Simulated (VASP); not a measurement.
# Settings for AgI: self-consistent run

AgI, molecule in box, 2 atoms in the cell. RPBE; PAW potentials Ag, I (PBE set). VASP 6.6.1. The cell is changed on purpose: last atom moved by 0.08 Å along z.

Wanted: energy within 2 meV/atom; forces within 0.01 eV/Å.

What the run is for: forces; Accuracy asked: standard.

POSCAR:
```
AgI
1.0
    9.0000000000      0.0000000000      0.0000000000
    0.0000000000      9.0000000000      0.0000000000
    0.0000000000      0.0000000000     12.0000000000
Ag I
1 1
Direct
    0.5014444400      0.5023333300      0.3968074600
    0.5014444400      0.5023333300      0.6155258800
```

The series start from Plane-wave cutoff (eV): 320; Precision mode (PREC): Accurate; Bands in all (NBANDS): 19; Projection operators (LREAL): Auto, ROPT -0.00025; Delay and inner steps: defaults. Each series keeps the choices made before it, and each single choice may use up half of a tolerance.

## Plane-wave cutoff (eV)

| Plane-wave cutoff (eV) | Energy less reference (meV/atom) | Forces, largest deviation (eV/Å) | SCF iterations | Time (s) |
|---|---|---|---|---|
| 250 | 2.0 | 0.006 | 26 | 34 |
| 290 | -0.3 | 0.001 | 24 | 36 |
| 320 | 1.0 | 0.002 | 25 | 48 |
| 380 | 1.7 | 0.005 | 26 | 64 |
| 450 | 0.1 | 0.009 | 24 | 70 |
| 560 (reference) | 0.0 | 0.000 | 24 | 103 |

Chosen: 560; the next looser run is off by more than half of the tolerance, so convergence isn't shown beyond this value.

## Precision mode (PREC)

| Precision mode (PREC) | Energy less reference (meV/atom) | Forces, largest deviation (eV/Å) | SCF iterations | Time (s) |
|---|---|---|---|---|
| SingleN | 2.6 | 0.003 | 25 | 21 |
| Normal | 0.3 | 0.007 | 24 | 46 |
| Accurate (reference) | 0.0 | 0.000 | 24 | 103 |

Chosen: Accurate; the one before it in the list is off by more than half of the tolerance.

## Bands in all (NBANDS)

| Bands in all (NBANDS) | Energy less reference (meV/atom) | Forces, largest deviation (eV/Å) | SCF iterations | Time (s) |
|---|---|---|---|---|
| 10 | 0.0 | 0.000 | 25 | 85 |
| 11 | 0.0 | 0.000 | 25 | 92 |
| 13 | 0.0 | 0.000 | 25 | 94 |
| 15 | 0.0 | 0.000 | 24 | 95 |
| 19 | 0.0 | 0.000 | 24 | 103 |
| 29 (reference) | 0.0 | 0.000 | 23 | 119 |

Chosen: 10, the loosest value from which every tighter one stays within half of the tolerance.

## Projection operators (LREAL)

| Projection operators (LREAL) | Energy less reference (meV/atom) | Forces, largest deviation (eV/Å) | SCF iterations | Time (s) |
|---|---|---|---|---|
| Auto, ROPT -0.005 | -5.1 | 0.166 | 25 | 89 |
| Auto, ROPT -0.002 | 0.7 | 0.042 | 25 | 110 |
| Auto, ROPT -0.001 | 0.9 | 0.044 | 25 | 118 |
| Auto, ROPT -0.0005 | -0.6 | 0.006 | 25 | 86 |
| Auto, ROPT -0.00025 | -0.6 | 0.006 | 25 | 85 |
| Auto, ROPT -0.0001 | -0.4 | 0.000 | 25 | 77 |
| False (reference) | 0.0 | 0.000 | 25 | 74 |

Chosen: Auto, ROPT -0.0001.

## All choices together

| Input | Energy less reference (meV/atom) | Forces, largest deviation (eV/Å) | Time (s) |
|---|---|---|---|
| the program's defaults (naive) | 12.5 | 0.001 | 7.5 |
| chosen settings | -0.4 | 0.000 | 77 |
| reference settings throughout | 0.0 | 0.000 | 88 |

The chosen settings stay within the tolerance of the reference run, but the reference itself isn't shown to be converged in: Plane-wave cutoff (eV).

Values of the reference run: Forces: 0, 0, 0.2569, 0, 0, -0.2569 eV/Å.

## The input

INCAR:
```
SYSTEM = AgI
GGA = RP
ISMEAR = 0
SIGMA = 0.03
LWAVE = .FALSE.
LCHARG = .FALSE.
ISIF = 0
PREC = Accurate
LASPH = .TRUE.
LREAL = Auto
ALGO = Normal
EDIFF = 1E-6
NELM = 120
GGA_COMPAT = .FALSE.
ENCUT = 560
EFERMI = MIDGAP
NBANDS = 10
ROPT = -0.0001 -0.0001
```

KPOINTS:
```
k-points
0
Gamma
  1 1 1
```

Commands:
```
cat potpaw_PBE.64/Ag/POTCAR potpaw_PBE.64/I/POTCAR > POTCAR
mpirun -np 1 vasp_gam > vasp.out
```

The chosen input took VASP 6.6.1 77 s on 1 core (Intel Xeon Platinum 8259CL @ 2.50GHz (Skylake/Cascade Lake)), a shared host.

## An input that fails: too few electronic steps

The electronic loop stops at its limit of 7 steps.

Changes against the starting input:
```
- NELM = 120
+ NELM = 7
```
